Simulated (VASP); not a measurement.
A run of VASP 6.6.1:

File INCAR:

```
SYSTEM = Ni5C2
ALGO     = Normal         ! electronic algorithm
BPARAM   = 11.95        
CPARAM   = 0.0093       
EDIFF    = 1E-7           ! SCF threshold, eV
ENCUT    = 520            ! plane-wave cutoff, eV
ISIF     = 2              ! what is computed and relaxed
ISMEAR   = -1             ! smearing method
ISPIN    = 2              ! spin polarisation
IVDW_NL  = 2            
LASPH    = .True.         ! aspherical terms in the spheres
LCHARG   = .False.        ! write CHGCAR
LMAXMIX  = 4              ! l up to which the mixer works
LMIXTAU  = .True.       
LORBIT   = 11             ! projections on sites
LREAL    = .False.        ! projectors in reciprocal space
LUSE_VDW = .True.       
LWAVE    = .False.        ! write WAVECAR
MAGMOM   = 1 1 1 1 1 0 0  ! initial moments
METAGGA  = R2SCAN         ! meta-GGA
NBANDS   = 42             ! bands
NELM     = 120            ! most SCF steps
PREC     = Accurate       ! precision mode
SIGMA    = 0.05           ! smearing width, eV
```

File KPOINTS:

```
k-points
0
Gamma
  12 12 1
  0 0 0
```

The input POSCAR:

```
Ni5C2
1.0
    2.4920000000      0.0000000000      0.0000000000
   -1.2460000000      2.1581353062      0.0000000000
    0.0000000000      0.0000000000     23.3360000000
Ni C
5 2
Direct
    0.0000000000      0.0000000000      0.2785395955
    0.3333333333      0.6666666667      0.3657010627
    0.6666666667      0.3333333333      0.4528625300
    0.0000000000      0.0000000000      0.5400239973
    0.3333333333      0.6666666667      0.6271854645
    0.3333333333      0.6666666667      0.7214604045
    0.6666666667      0.3333333333      0.7214604045
```

Potentials or basis: VASP PAW PBE potentials, release 64 (Ni, C).

Command:

```sh
$ cat potpaw_PBE.64/Ni/POTCAR potpaw_PBE.64/C/POTCAR > POTCAR
$ mpirun -np 1 vasp_std > vasp.out
```

Hardware: 1 thread of Intel(R) Xeon(R) 6975P-C (Granite Rapids), on a shared host.

Problem. Estimate the wall time of this run.

Solution. Run time: 37 min on 1 thread of Intel(R) Xeon(R) 6975P-C (Granite Rapids), on a shared host, peak memory 0.71 GiB. Counts: scf iterations 62, k points 19.
